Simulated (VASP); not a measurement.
Calculation: SCAN meta-GGA with spin-orbit coupling, VASP's PBE PAW potentials (set 64) (plane waves; VASP).

VASP ran on this input.

File POSCAR:
```
Te
1
    4.4542898901     0.0000000000     0.0000000000
   -2.2271449450     3.8575280524     0.0000000000
    0.0000000000     0.0000000000     5.9414899236
Te
3
Direct
  0.2681962044   0.0000000000   0.3333330000
  0.0000000000   0.2681962044   0.6666670000
  0.7318037956   0.7318037956   0.0000000000
```

INCAR:
```
! general
SYSTEM     = Te
PREC       = Accurate
ENCUT      = 400
LREAL      = .FALSE.
LASPH      = .TRUE.

! electronic loop
EDIFF      = 1E-6
NELM       = 100
ALGO       = Normal
LMAXMIX    = 4
LMIXTAU    = .TRUE.

! smearing
ISMEAR     = 0
SIGMA      = 0.05

! functional
METAGGA    = SCAN
GGA_COMPAT = .FALSE.

! spin
MAGMOM     = 9*0
LSORBIT    = .TRUE.

! output
LWAVE      = .FALSE.
LCHARG     = .FALSE.
```

### KPOINTS
```
Automatic mesh
0
Gamma
5 5 4
0 0 0
```

File KPOINTS_OPT:
```
k-points along high-symmetry lines
5
Line-mode
Reciprocal
  0.000000   0.000000   0.000000 ! GAMMA
  0.500000   0.000000   0.000000 ! M

  0.500000   0.000000   0.000000 ! M
  0.333333   0.333333   0.000000 ! K

  0.333333   0.333333   0.000000 ! K
  0.000000   0.000000   0.000000 ! GAMMA

  0.000000   0.000000   0.000000 ! GAMMA
  0.000000   0.000000   0.500000 ! A

  0.000000   0.000000   0.500000 ! A
  0.500000   0.000000   0.500000 ! L

  0.500000   0.000000   0.500000 ! L
  0.333333   0.333333   0.500000 ! H

  0.333333   0.333333   0.500000 ! H
  0.000000   0.000000   0.500000 ! A

  0.500000   0.000000   0.500000 ! L
  0.500000   0.000000   0.000000 ! M

  0.333333   0.333333   0.500000 ! H
  0.333333   0.333333   0.000000 ! K
```

POTCAR, in this order: Te (PBE.64 set). Program: vasp_ncl.

Output

### OSZICAR
```
       N       E                     dE             d eps       ncg     rms          rms(c)
DAV:   1    -0.308480392424E+02   -0.30848E+02   -0.57478E+03  1196   0.927E+02
DAV:   2    -0.109075902306E+03   -0.78228E+02   -0.75719E+02  1630   0.155E+02
DAV:   3    -0.114896988968E+03   -0.58211E+01   -0.57778E+01  1460   0.460E+01
DAV:   4    -0.115019201956E+03   -0.12221E+00   -0.12202E+00  1404   0.784E+00
DAV:   5    -0.115021870160E+03   -0.26682E-02   -0.26682E-02  1390   0.121E+00    0.134E+01
DAV:   6    -0.112220978712E+03    0.28009E+01   -0.35577E-01  1198   0.611E+00    0.102E+01
DAV:   7    -0.111579571017E+03    0.64141E+00   -0.79386E-01  1222   0.671E+00    0.314E+00
DAV:   8    -0.111968398663E+03   -0.38883E+00   -0.46225E-01  1196   0.655E+00    0.176E+00
DAV:   9    -0.112090331387E+03   -0.12193E+00   -0.11732E-01  1204   0.405E+00    0.441E-01
DAV:  10    -0.112068013718E+03    0.22318E-01   -0.32916E-02  1200   0.210E+00    0.678E-01
DAV:  11    -0.112096758590E+03   -0.28745E-01   -0.45595E-02  1196   0.272E+00    0.170E-01
DAV:  12    -0.112096354830E+03    0.40376E-03   -0.48651E-03  1252   0.689E-01    0.155E-01
DAV:  13    -0.112096602364E+03   -0.24753E-03   -0.42528E-04  1220   0.200E-01    0.243E-02
DAV:  14    -0.112096619294E+03   -0.16931E-04   -0.12248E-04  1202   0.137E-01    0.414E-02
DAV:  15    -0.112096631292E+03   -0.11998E-04   -0.44845E-05  1216   0.778E-02    0.526E-02
DAV:  16    -0.112096629621E+03    0.16710E-05   -0.11857E-05  1216   0.389E-02    0.369E-02
DAV:  17    -0.112096627053E+03    0.25683E-05   -0.10061E-05  1196   0.368E-02    0.118E-02
DAV:  18    -0.112096630526E+03   -0.34731E-05   -0.10716E-05  1196   0.428E-02    0.553E-03
DAV:  19    -0.112096629833E+03    0.69332E-06   -0.59779E-07   624   0.738E-03
   1 F= -.11209663E+03 E0= -.11209663E+03  d E =-.272247E-12  mag=     0.0000     0.0000    -0.0000
       N       E                     dE             ncg
       N       E                     dE             ncg
```

**OUTCAR**
```
------------------------ aborting loop because EDIFF is reached ----------------------------------------
  FORCE on cell =-STRESS in cart. coord.  units (eV):
  Direction    XX          YY          ZZ          XY          YZ          ZX
  --------------------------------------------------------------------------------------
  Total        0.1248424      0.1248424      0.2700083      0.0000000     -0.0000000     -0.0000000
  in kB        1.9592497      1.9592495      4.2374516      0.0000000     -0.0000000     -0.0000000
  external PRESSURE =       2.7186503 kB  Pullay stress =       0.0000000 kB
  volume of cell :      102.09
      direct lattice vectors                 reciprocal lattice vectors
     4.454289890  0.000000000  0.000000000     0.224502676  0.129616685  0.000000000
    -2.227144945  3.857528052  0.000000000     0.000000000  0.259233371  0.000000000
     0.000000000  0.000000000  5.941489924     0.000000000  0.000000000  0.168307952
 POSITION                                       TOTAL-FORCE (eV/Angst)
 -----------------------------------------------------------------------------------
      1.19462      0.00000      1.98049         0.042623      0.000000      0.000000
     -0.59731      1.03457      3.96100        -0.021311      0.036912     -0.000000
      1.62983      2.82295      0.00000        -0.021311     -0.036912     -0.000000
 -----------------------------------------------------------------------------------
    total drift:                                0.000807      0.001397      0.000000
  FREE ENERGIE OF THE ION-ELECTRON SYSTEM (eV)
  ---------------------------------------------------
  free  energy   TOTEN  =      -112.0966298327 eV

  energy  without entropy=     -112.0966298327  energy(sigma->0) =     -112.09662983

 Ion:    1  E_soc:     -0.2291305

 Ion:    2  E_soc:     -0.2291305

 Ion:    3  E_soc:     -0.2291305
```
(Selected blocks of OUTCAR.)

**OUTCAR**
```
 val. band max:        5.7478341202   @ k =   0.4000   0.2000   0.5000

 cond. band min:       6.2391234531   @ k =   0.0000   0.0000   0.5000


 Fermi energy:         6.0101527607

 k-point     1 :       0.0000    0.0000    0.0000
  band No.  band energies     occupation
      1      -8.2768      1.00000
      2      -8.2768      1.00000
      3      -4.8659      1.00000
      4      -4.8659      1.00000
      5      -4.8648      1.00000
      6      -4.8648      1.00000
      7       2.5185      1.00000
      8       2.5185      1.00000
      9       2.7520      1.00000
     10       2.7520      1.00000
     11       3.1867      1.00000
     12       3.1867      1.00000
     13       4.0135      1.00000
     14       4.0135      1.00000
     15       4.0572      1.00000
     16       4.0572      1.00000
     17       4.8496      1.00000
     18       4.8496      1.00000
     19       6.4655      0.00000
     20       6.4655      0.00000
     21       7.0977      0.00000
     22       7.0977      0.00000
     23       7.6532      0.00000
     24       7.6532      0.00000
     25      11.0062      0.00000
     26      11.0067      0.00000

 k-point     2 :       0.2000    0.0000    0.0000
  band No.  band energies     occupation
      1      -8.0001      1.00000
      2      -7.9998      1.00000
      3      -4.9760      1.00000
      4      -4.9707      1.00000
      5      -4.7923      1.00000
      6      -4.7883      1.00000
      7       1.2309      1.00000
      8       1.2996      1.00000
      9       1.8929      1.00000
     10       2.0107      1.00000
     11       2.4271      1.00000
     12       2.6072      1.00000
     13       4.3319      1.00000
     14       4.5075      1.00000
     15       4.5632      1.00000
     16       4.7722      1.00000
     17       4.8726      1.00000
     18       5.0473      1.00000
     19       6.6211      0.00000
     20       6.7145      0.00000
     21       6.8850      0.00000
     22       6.9526      0.00000
...
```

The structure comes from a measured Te entry (P3_121) of the Crystallography Open Database, whose conditions weren't checked. It was relaxed first.

The band edges printed in OUTCAR are those of the 5×5×4 mesh alone, which misses H. With the band path included, the valence band maximum (5.981 eV) and conduction band minimum (5.992 eV) both lie at H, and the gap is only 0.011 eV.
